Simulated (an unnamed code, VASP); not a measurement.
**Cross-check of CsSbO3 (perovskite type (invented)) between VASP and the unnamed code**

Aim: how closely do two programs agree when they are given the same cell, functional and k mesh? The cell is generated by rule, not measured, and may not be a known phase. The cell is taken from a series of runs on this material, whose earlier steps may have relaxed, scaled, displaced or heated it; both programs get it as it stands.

Calculated with the unnamed code; plane waves, with VASP 6.6.1 beside it; PBEsol.

## 1. Set-up

It takes space group Pm-3m (No. 221, cubic). Conventional cell: a = 4.500 Å, b = 4.500 Å, c = 4.500 Å, α = 90.00°, β = 90.00°, γ = 90.00°. Nearest to Cs lie 12 O at 3.18 Å. Sb has 6 O at 2.25 Å nearest. Nearest to O lie 2 Sb at 2.25 Å and 4 Cs at 3.18 Å. Farther neighbours and most contacts between anions are not listed.

Structure file:

```xyz
5
Lattice="4.5000 0.0000 0.0000 0.0000 4.5000 0.0000 0.0000 0.0000 4.5000" Properties=species:S:1:pos:R:3 pbc="T T T"
Cs    0.0000    0.0000    0.0000
Sb    2.2500    2.2500    2.2500
O     2.2500    2.2500    0.0000
O     2.2500    0.0000    2.2500
O     0.0000    2.2500    2.2500
```

## 2. VASP: relaxation of cell and atoms, PBEsol

The relaxed volume is the usual yardstick between codes: in a stiff, nearly cubic crystal its relative difference is about their pressure difference at one cell divided by the bulk modulus.

Lines of VASP's logs that name or quote its potential files are left out.

INCAR reads:

```
PREC = Accurate
ENCUT = 600
EDIFF = 1E-6
ISMEAR = 0
SIGMA = 0.1
LREAL = F
LASPH = T
NELM = 60
ALGO = Normal
ISIF = 3
LWAVE = F
LCHARG = F
GGA = PS
IBRION = 2
NSW = 100
EDIFFG = -0.05
```

POSCAR reads:

```
CsSbO3
1.0
    4.5000000000      0.0000000000      0.0000000000
    0.0000000000      4.5000000000      0.0000000000
    0.0000000000      0.0000000000      4.5000000000
Cs Sb O
1 1 3
Direct
    0.0000000000      0.0000000000      0.0000000000
    0.5000000000      0.5000000000      0.5000000000
    0.5000000000      0.5000000000      0.0000000000
    0.5000000000      0.0000000000      0.5000000000
    0.0000000000      0.5000000000      0.5000000000
```

KPOINTS reads:

```
regular mesh
0
Gamma
  4 4 4
```

Potentials, in the order of the species: Cs_sv, Sb and O (PBE family, release 64).

The run is started by

```console
> mpirun -np 1 vasp_std > vasp.out
```

Numbers of over 12 decimals in the logs are rounded to 6 here.

Log:

```text
[banner, memory and clock lines left out]
POSCAR found type information on POSCAR CsSbO
 POSCAR found :  3 types and       5 ions
|                                                                             |
|                                                                             |
|     You enforced a specific xc type in the INCAR file but a different       |
|     [... a line on the potential file left out ...]
|     I HOPE YOU KNOW WHAT YOU ARE DOING!                                     |
|                                                                             |

 LDA part: xc-table for (Slater+PW92), standard interpolation
 POSCAR, INCAR and KPOINTS ok, starting setup
 FFT: planning ... GRIDC
 FFT: planning ... GRID_SOFT
 FFT: planning ... GRID
 WAVECAR not read
 entering main loop
N       E                     dE             d eps       ncg     rms          rms(c)
DAV:   1     0.247345515772E+03    0.24735E+03   -0.16699E+04   400   0.163E+03
DAV:   2    -0.109962484120E+02   -0.25834E+03   -0.25055E+03   556   0.295E+02
DAV:   3    -0.307293502199E+02   -0.19733E+02   -0.19405E+02   460   0.950E+01
DAV:   4    -0.310615123172E+02   -0.33216E+00   -0.33126E+00   460   0.134E+01
DAV:   5    -0.310697017856E+02   -0.81895E-02   -0.81871E-02   452   0.206E+00    0.120E+01
DAV:   6    -0.267408260197E+02    0.43289E+01   -0.17978E+01   428   0.301E+01    0.571E+00
DAV:   7    -0.265460738376E+02    0.19475E+00   -0.19275E+00   448   0.101E+01    0.245E+00
DAV:   8    -0.264695864400E+02    0.76487E-01   -0.37490E-01   452   0.429E+00    0.518E-01
DAV:   9    -0.264669550888E+02    0.26314E-02   -0.24630E-02   460   0.112E+00    0.161E-01
DAV:  10    -0.264671867686E+02   -0.23168E-03   -0.30797E-03   460   0.375E-01    0.802E-02
DAV:  11    -0.264672065633E+02   -0.19795E-04   -0.34640E-04   448   0.140E-01    0.232E-02
DAV:  12    -0.264672011808E+02    0.53825E-05   -0.17922E-05   464   0.314E-02    0.154E-02
DAV:  13    -0.264672009255E+02    0.25533E-06   -0.36038E-05   472   0.391E-02    0.643E-03
DAV:  14    -0.264672002597E+02    0.66579E-06   -0.38452E-06   392   0.144E-02
   1 F= -.26467200E+02 E0= -.26458382E+02  d E =-.264672E+02
       N       E                     dE             d eps       ncg     rms          rms(c)
DAV:   1    -0.407094968094E+02   -0.14242E+02   -0.32436E+02   420   0.150E+02    0.282E+01
DAV:   2    -0.293489546220E+02    0.11361E+02   -0.40555E+01   412   0.455E+01    0.677E+00
DAV:   3    -0.281784998460E+02    0.11705E+01   -0.25947E+00   436   0.118E+01    0.326E+00
DAV:   4    -0.278329096946E+02    0.34559E+00   -0.16199E+00   416   0.771E+00    0.146E+00
DAV:   5    -0.278246861308E+02    0.82236E-02   -0.87129E-02   440   0.209E+00    0.128E+00
DAV:   6    -0.278154996064E+02    0.91865E-02   -0.52461E-02   444   0.166E+00    0.523E-01
DAV:   7    -0.278156814779E+02   -0.18187E-03   -0.10608E-02   436   0.658E-01    0.116E-01
DAV:   8    -0.278156861102E+02   -0.46323E-05   -0.84132E-04   440   0.192E-01    0.146E-01
DAV:   9    -0.278153775862E+02    0.30852E-03   -0.11517E-03   432   0.267E-01    0.245E-02
DAV:  10    -0.278153870288E+02   -0.94426E-05   -0.14907E-04   444   0.806E-02    0.120E-02
DAV:  11    -0.278153851348E+02    0.18939E-05   -0.61885E-06   424   0.161E-02    0.953E-03
DAV:  12    -0.278153836122E+02    0.15227E-05   -0.30750E-06   308   0.134E-02    0.277E-03
DAV:  13    -0.278153833320E+02    0.28017E-06   -0.67480E-07   208   0.630E-03
   2 F= -.27815383E+02 E0= -.27812990E+02  d E =-.134818E+01
       N       E                     dE             d eps       ncg     rms          rms(c)
DAV:   1    -0.278487314512E+02   -0.33348E-01   -0.68133E-01   424   0.656E+00    0.125E+00
DAV:   2    -0.278233575830E+02    0.25374E-01   -0.99222E-02   424   0.237E+00    0.268E-01
DAV:   3    -0.278208700688E+02    0.24875E-02   -0.43829E-03   424   0.548E-01    0.144E-01
DAV:   4    -0.278200522701E+02    0.81780E-03   -0.40697E-03   408   0.367E-01    0.510E-02
DAV:   5    -0.278200141881E+02    0.38082E-04   -0.21302E-04   452   0.109E-01    0.318E-02
DAV:   6    -0.278200069904E+02    0.71977E-05   -0.42714E-05   432   0.442E-02    0.157E-02
DAV:   7    -0.278200039914E+02    0.29990E-05   -0.56830E-06   440   0.170E-02    0.258E-03
DAV:   8    -0.278200036849E+02    0.30648E-06   -0.48604E-07   208   0.510E-03
   3 F= -.27820004E+02 E0= -.27817622E+02  d E =-.135280E+01
[... lines that VASP prints between these steps are left out, but for these:]
 reached required accuracy - stopping structural energy minimisation
```

From OUTCAR (step 2):

```text
 ion  position               nearest neighbor table
   1  0.000  0.000  0.000-
   2  0.500  0.500  0.500-   3 2.25   4 2.25   5 2.25   3 2.25   4 2.25   5 2.25
   3  0.500  0.500  0.000-   2 2.25   2 2.25
   4  0.500  0.000  0.500-   2 2.25   2 2.25
   5  0.000  0.500  0.500-   2 2.25   2 2.25

----------------------------------------------------------------------------------------

  volume of cell :      91.1250

  direct lattice vectors                    reciprocal lattice vectors
     4.500000000  0.000000000  0.000000000     0.222222222  0.000000000  0.000000000
     0.000000000  4.500000000  0.000000000     0.000000000  0.222222222  0.000000000
     0.000000000  0.000000000  4.500000000     0.000000000  0.000000000  0.222222222

 Following reciprocal coordinates:
            Coordinates               Weight
  0.000000  0.000000  0.000000      1.000000
  0.250000  0.000000  0.000000      6.000000
  0.500000  0.000000  0.000000      3.000000
  0.250000  0.250000  0.000000     12.000000
  0.500000  0.250000  0.000000     12.000000
  0.500000  0.500000  0.000000      3.000000
  0.250000  0.250000  0.250000      8.000000
  0.500000  0.250000  0.250000     12.000000
  0.500000  0.500000  0.250000      6.000000
  0.500000  0.500000  0.500000      1.000000
   k-points           NKPTS =     10   k-points in BZ     NKDIM =     10   number of bands    NBANDS=     20
   number of dos      NEDOS =    301   number of ions     NIONS =      5
   total plane-waves  NPLWV =  46656
   dimension x,y,z NGX =    36 NGY =   36 NGZ =   36
   dimension x,y,z NGXF=    72 NGYF=   72 NGZF=   72
   ions per type =               1   1   3
   NGX,Y,Z   is equivalent  to a cutoff of  13.30, 13.30, 13.30 a.u.
   NGXF,Y,Z  is equivalent  to a cutoff of  26.60, 26.60, 26.60 a.u.
 SYSTEM =  unknown system
[...]
1     -15.2097      2.00000
      2     -12.7676      2.00000
      3     -11.8074      2.00000
      4     -11.8074      2.00000
      5      -2.6411      2.00000
      6      -2.6411      2.00000
      7      -2.6411      2.00000
      8      -0.0390      2.00000
      9      -0.0390      2.00000
     10      -0.0390      2.00000
     11       1.4386      2.00000
     12       3.0615      2.00000
     13       3.0615      2.00000
     14       3.0615      2.00000
     15       4.0400      1.94012
     16       4.0400      1.94012
     17       4.0400      1.94012
     18      11.1162      0.00000
     19      11.1162      0.00000
     20      13.4137      0.00000

 k-point     2 :       0.2500    0.0000    0.0000
  band No.  band energies     occupation
      1     -14.8834      2.00000
      2     -13.0152      2.00000
      3     -12.1359      2.00000
      4     -11.7964      2.00000
      5      -2.6092      2.00000
      6      -2.3142      2.00000
      7      -2.3142      2.00000
      8      -0.7567      2.00000
      9      -0.3070      2.00000
     10      -0.3070      2.00000
     11       2.4439      2.00000
     12       2.8012      2.00000
     13       2.9249      2.00000
     14       2.9249      2.00000
     15       3.7896      2.00000
     16       3.7896      2.00000
     17       4.5146      0.00000
     18      11.9281      0.00000
     19      12.1601      0.00000
     20      13.3902      0.00000

 k-point     3 :       0.5000    0.0000    0.0000
  band No.  band energies     occupation
      1     -14.1335      2.00000
      2     -13.8323      2.00000
      3     -12.2967      2.00000
      4     -11.7853      2.00000
      5      -2.7905      2.00000
      6      -1.7587      2.00000
      7      -1.7587      2.00000
      8      -0.8475      2.00000
      9      -0.8475      2.00000
     10      -0.6366      2.00000
     11       1.9749      2.00000
     12       2.5665      2.00000
     13       2.8931      2.00000
     14       2.8931      2.00000
     15       3.5129      2.00000
     16       3.5129      2.00000
     17       6.5120      0.00000
     18      11.5271      0.00000
     19      12.8468      0.00000
     20      13.5265      0.00000

 k-point     4 :       0.2500    0.2500    0.0000
  band No.  band energies     occupation
      1     -14.5828      2.00000
      2     -13.0615      2.00000
      3     -12.3393      2.00000
      4     -12.0024      2.00000
      5      -3.7694      2.00000
      6      -2.0315      2.00000
      7      -1.7237      2.00000
      8      -0.8159      2.00000
      9      -0.3805      2.00000
     10       0.4701      2.00000
     11       1.9071      2.00000
     12       2.6793      2.00000
     13       2.7380      2.00000
     14       3.2893      2.00000
     15       3.4327      2.00000
     16       4.0405      1.93903
     17       5.3313      0.00000
     18      12.2186      0.00000
     19      12.9238      0.00000
     20      13.3192      0.00000

------------------------ aborting loop because EDIFF is reached ----------------------------------------

  FORCE on cell =-STRESS in cart. coord.  units (eV):
  Direction    XX          YY          ZZ          XY          YZ          ZX
  --------------------------------------------------------------------------------------
  augment    -6.72726    -6.72726    -6.72726     0.00000    -0.00000    -0.00000
  -------------------------------------------------------------------------------------
  Total       -0.0241778     -0.0241778     -0.0241778     -0.0000000     -0.0000000      0.0000000
  in kB       -0.5502536     -0.5502536     -0.5502536     -0.0000000     -0.0000000      0.0000000
  external PRESSURE =      -0.5502536 kB  Pullay stress =       0.0000000 kB

 VOLUME and BASIS-vectors are now :
 -----------------------------------------------------------------------------
  energy-cutoff  :      600.00
  volume of cell :       70.40
      direct lattice vectors                 reciprocal lattice vectors
     4.129095130  0.000000000  0.000000000     0.242183812  0.000000000 -0.000000000
    -0.000000000  4.129095130  0.000000000    -0.000000000  0.242183812  0.000000000
     0.000000000 -0.000000000  4.129095130    -0.000000000 -0.000000000  0.242183812

 POSITION                                       TOTAL-FORCE (eV/Angst)
 -----------------------------------------------------------------------------------
      0.00000      0.00000      0.00000         0.000000      0.000000      0.000000
      2.06455      2.06455      2.06455         0.000000      0.000000     -0.000000
      2.06455      2.06455      0.00000        -0.000000      0.000000      0.000000
      2.06455     -0.00000      2.06455         0.000000     -0.000000      0.000000
      0.00000      2.06455      2.06455        -0.000000      0.000000      0.000000
 -----------------------------------------------------------------------------------
    total drift:                                0.000000      0.000000      0.000000

  FREE ENERGIE OF THE ION-ELECTRON SYSTEM (eV)
  ---------------------------------------------------
  free  energy   TOTEN  =       -27.8200036849 eV

  energy  without entropy=      -27.8152395897  energy(sigma->0) =      -27.81762164

 reached required accuracy - stopping structural energy minimisation

[... 6 further parts left out ...]
```

(Continued in part 2 of 2.)

[Lines on the potential files, build, host, timing and source positions are cut from VASP's logs without a mark.]

[Logs are printed without paths, hosts, clocks, repeated set-up lines and the standing remarks that a program may print on its own settings, such as how far it seeks lower states.]

[Hosts, paths, dates, database ids (printed as entryN), source tags and the programs' standing remarks are cut or masked in the printed files.]

[VASP runs that did not converge can be left out without a line of their own.]
